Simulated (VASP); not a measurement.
Level of theory: PBEsol GGA with spin-orbit coupling, VASP's PBE PAW potentials (set 64) (plane waves; VASP).

VASP ran on this input.

**KPOINTS_OPT**
```
k-points along high-symmetry lines
5
Line-mode
Reciprocal
  0.000000   0.000000   0.000000 ! GAMMA
  0.000000   0.500000   0.000000 ! M

  0.000000   0.500000   0.000000 ! M
 -0.333333   0.666667   0.000000 ! K

 -0.333333   0.666667   0.000000 ! K
  0.000000   0.000000   0.000000 ! GAMMA

  0.000000   0.000000   0.000000 ! GAMMA
  0.000000   0.000000   0.500000 ! A

  0.000000   0.000000   0.500000 ! A
  0.000000   0.500000   0.500000 ! L

  0.000000   0.500000   0.500000 ! L
 -0.333333   0.666667   0.500000 ! H

 -0.333333   0.666667   0.500000 ! H
  0.000000   0.000000   0.500000 ! A

  0.000000   0.500000   0.500000 ! L
  0.000000   0.500000   0.000000 ! M

 -0.333333   0.666667   0.500000 ! H
 -0.333333   0.666667   0.000000 ! K
```

File POSCAR:
```
CoSn
1
    2.6083467705    -4.5177890273     0.0000000000
    2.6083467705     4.5177890273    -0.0000000000
   -0.0000000000     0.0000000000     4.1649856556
Co Sn
3 3
Direct
  0.5000000000   1.0000000000   0.0000000000
  0.5000000000   0.5000000000   0.0000000000
  1.0000000000   0.5000000000   0.0000000000
  1.0000000000   1.0000000000   0.0000000000
  0.3333330000   0.6666670000   0.5000000000
  0.6666670000   0.3333330000   0.5000000000
```

### INCAR
```
SYSTEM = CoSn
PREC = Accurate; ENCUT = 400; LREAL = .FALSE.
LASPH = .TRUE.
EDIFF = 1E-6; NELM = 100; ALGO = Normal
LMAXMIX = 4
ISMEAR = 0; SIGMA = 0.05
GGA = PS; GGA_COMPAT = .FALSE.
MAGMOM = 18*0; LSORBIT = .TRUE.
LWAVE = .FALSE.; LCHARG = .FALSE.
```

### KPOINTS
```
Automatic mesh
0
Gamma
6 6 7
0 0 0
```

POTCAR, in this order: Co Sn_d (PBE.64 set). Program: vasp_ncl.

The resulting files:

File OUTCAR:
```
 ion  position               nearest neighbor table
   1  0.500  0.000  0.000-   5 2.57   6 2.57   5 2.57   6 2.57   2 2.61   4 2.61   2 2.61   4 2.61
                             3 2.61   3 2.61
   2  0.500  0.500  0.000-   5 2.57   6 2.57   5 2.57   6 2.57   1 2.61   3 2.61   1 2.61   3 2.61
                             4 2.61   4 2.61
   3  0.000  0.500  0.000-   5 2.57   6 2.57   5 2.57   6 2.57   2 2.61   4 2.61   4 2.61   2 2.61
                             1 2.61   1 2.61
   4  0.000  0.000  0.000-   1 2.61   3 2.61   3 2.61   1 2.61   2 2.61   2 2.61   6 3.66   5 3.66
                             6 3.66   5 3.66   5 3.66   5 3.66   6 3.66   6 3.66   6 3.66   5 3.66
   5  0.333  0.667  0.500-   1 2.57   3 2.57   1 2.57   3 2.57   2 2.57   2 2.57   6 3.01   6 3.01
                             6 3.01   4 3.66   4 3.66   4 3.66   4 3.66   4 3.66   4 3.66
   6  0.667  0.333  0.500-   1 2.57   3 2.57   1 2.57   3 2.57   2 2.57   2 2.57   5 3.01   5 3.01
                             5 3.01   4 3.66   4 3.66   4 3.66   4 3.66   4 3.66   4 3.66
  LATTYP: Found a hexagonal cell.
 ALAT       =     5.2166934518
 C/A-ratio  =     0.7983957068
 Subroutine PRICEL returns:
 Original cell was already a primitive cell.
 Subroutine GETGRP returns: Found 24 space group operations
The static configuration has the point symmetry D_6h.
The dynamic configuration has the point symmetry D_6h.
The overall configuration has the point symmetry D_6h.
 Subroutine INISYM returns: Found 24 space group operations
 Subroutine IBZKPT returns following result:
 Found     28 irreducible k-points:

 Following reciprocal coordinates:
            Coordinates               Weight
  0.000000  0.000000  0.000000      1.000000
  0.166667 -0.000000  0.000000      6.000000
  0.333333  0.000000  0.000000      6.000000
  0.500000  0.000000  0.000000      3.000000
  0.166667  0.166667  0.000000      6.000000
  0.333333  0.166667  0.000000     12.000000
  0.333333  0.333333  0.000000      2.000000
  0.000000  0.000000  0.142857      2.000000
  0.166667 -0.000000  0.142857     12.000000
  0.333333  0.000000  0.142857     12.000000
  0.500000  0.000000  0.142857      6.000000
  0.166667  0.166667  0.142857     12.000000
  0.333333  0.166667  0.142857     24.000000
  0.333333  0.333333  0.142857      4.000000
  0.000000  0.000000  0.285714      2.000000
  0.166667 -0.000000  0.285714     12.000000
  0.333333  0.000000  0.285714     12.000000
  0.500000  0.000000  0.285714      6.000000
  0.166667  0.166667  0.285714     12.000000
  0.333333  0.166667  0.285714     24.000000
  0.333333  0.333333  0.285714      4.000000
  0.000000  0.000000  0.428571      2.000000
  0.166667 -0.000000  0.428571     12.000000
  0.333333  0.000000  0.428571     12.000000
  0.500000  0.000000  0.428571      6.000000
  0.166667  0.166667  0.428571     12.000000
  0.333333  0.166667  0.428571     24.000000
  0.333333  0.333333  0.428571      4.000000
   k-points           NKPTS =     28   k-points in BZ     NKDIM =     28   number of bands    NBANDS=     82
   number of dos      NEDOS =    301   number of ions     NIONS =      6
   total plane-waves  NPLWV =  36288
   dimension x,y,z NGX =    36 NGY =   36 NGZ =   28
   dimension x,y,z NGXF=    72 NGYF=   72 NGZF=   56
   ions per type =               3   3
   PREC   = accura    normal or accurate (medium, high low for compatibility)
   ISTART =      0    job   : 0-new  1-cont  2-samecut
   ICHARG =      2    charge: 1-file 2-atom 10-const
   ISPIN  =      1    spin polarized calculation?
   LNONCOLLINEAR =      T non collinear calculations
   LSORBIT =      T    spin-orbit coupling
   INIWAV =      1    electr: 0-lowe 1-rand  2-diag
   ENCUT  =  400.0 eV  29.40 Ry    5.42 a.u.   8.51  8.51  6.79*2*pi/ulx,y,z
   NELM   =    100;   NELMIN=  2; NELMDL= -5     # of ELM steps
   EDIFF  = 0.1E-05   stopping-criterion for ELM
   LREAL  =      F    real-space projection
   NLSPLINE    = F    spline interpolate recip. space projectors
   LMAXMIX     =    4 max onsite mixed and CHGCAR
...
```

File OSZICAR:
```
       N       E                     dE             d eps       ncg     rms          rms(c)
DAV:   1     0.749455827179E+03    0.74946E+03   -0.25704E+04  4640   0.235E+03
DAV:   2     0.106848322042E+03   -0.64261E+03   -0.62658E+03  4592   0.669E+02
DAV:   3    -0.293928217042E+02   -0.13624E+03   -0.13033E+03  4600   0.263E+02
DAV:   4    -0.399247004792E+02   -0.10532E+02   -0.10283E+02  5284   0.827E+01
DAV:   5    -0.402569763153E+02   -0.33228E+00   -0.33101E+00  5434   0.142E+01    0.165E+01
DAV:   6    -0.418423375216E+02   -0.15854E+01   -0.40463E+01  5686   0.601E+01    0.163E+01
DAV:   7    -0.373698729166E+02    0.44725E+01   -0.18440E+01  5278   0.462E+01    0.555E+00
DAV:   8    -0.371916463654E+02    0.17823E+00   -0.20335E+00  4954   0.922E+00    0.177E+00
DAV:   9    -0.371585864755E+02    0.33060E-01   -0.23190E-01  5632   0.529E+00    0.758E-01
DAV:  10    -0.371578876994E+02    0.69878E-03   -0.17189E-02  5546   0.112E+00    0.505E-01
DAV:  11    -0.371554641161E+02    0.24236E-02   -0.26682E-03  5952   0.526E-01    0.171E-01
DAV:  12    -0.371554033270E+02    0.60789E-04   -0.63868E-04  6094   0.231E-01    0.544E-02
DAV:  13    -0.371554149875E+02   -0.11661E-04   -0.84962E-05  5586   0.802E-02    0.208E-02
DAV:  14    -0.371554164936E+02   -0.15061E-05   -0.82655E-06  5860   0.331E-02    0.113E-02
DAV:  15    -0.371554156578E+02    0.83582E-06   -0.11436E-06  3422   0.131E-02
   1 F= -.37155416E+02 E0= -.37154842E+02  d E =-.114760E-02  mag=    -0.0000     0.0000     0.0000
       N       E                     dE             ncg
       N       E                     dE             ncg
```

**OUTCAR**
```
------------------------ aborting loop because EDIFF is reached ----------------------------------------
  FORCE on cell =-STRESS in cart. coord.  units (eV):
  Direction    XX          YY          ZZ          XY          YZ          ZX
  --------------------------------------------------------------------------------------
  Total        0.0511197      0.0511197      0.0642068      0.0000000      0.0000000      0.0000000
  in kB        0.8343806      0.8343806      1.0479889      0.0000000      0.0000000      0.0000000
  external PRESSURE =       0.9055834 kB  Pullay stress =       0.0000000 kB
  volume of cell :       98.16
      direct lattice vectors                 reciprocal lattice vectors
     2.608346770 -4.517789027  0.000000000     0.191692303 -0.110673605  0.000000000
     2.608346770  4.517789027  0.000000000     0.191692303  0.110673605  0.000000000
     0.000000000  0.000000000  4.164985656     0.000000000  0.000000000  0.240096865
 POSITION                                       TOTAL-FORCE (eV/Angst)
 -----------------------------------------------------------------------------------
      1.30417     -2.25889      0.00000        -0.000000     -0.000000      0.000000
      2.60835      0.00000      0.00000         0.000000     -0.000000      0.000000
      1.30417      2.25889      0.00000         0.000000     -0.000000      0.000000
      0.00000      0.00000      0.00000         0.000000     -0.000000      0.000000
      2.60835      1.50593      2.08249        -0.000000     -0.000000      0.000000
      2.60835     -1.50593      2.08249         0.000000      0.000000      0.000000
 -----------------------------------------------------------------------------------
    total drift:                                0.000000     -0.000000      0.000000
  FREE ENERGIE OF THE ION-ELECTRON SYSTEM (eV)
  ---------------------------------------------------
  free  energy   TOTEN  =       -37.1554156578 eV

  energy  without entropy=      -37.1542680541  energy(sigma->0) =      -37.15484186

 Ion:    1  E_soc:     -0.0164864

 Ion:    2  E_soc:     -0.0164864

 Ion:    3  E_soc:     -0.0164864

 Ion:    4  E_soc:     -0.1064428

 Ion:    5  E_soc:     -0.1050507

 Ion:    6  E_soc:     -0.1050507
```
(Selected blocks of OUTCAR.)

The compound is CoSn in the sg191 structure. It was relaxed first.
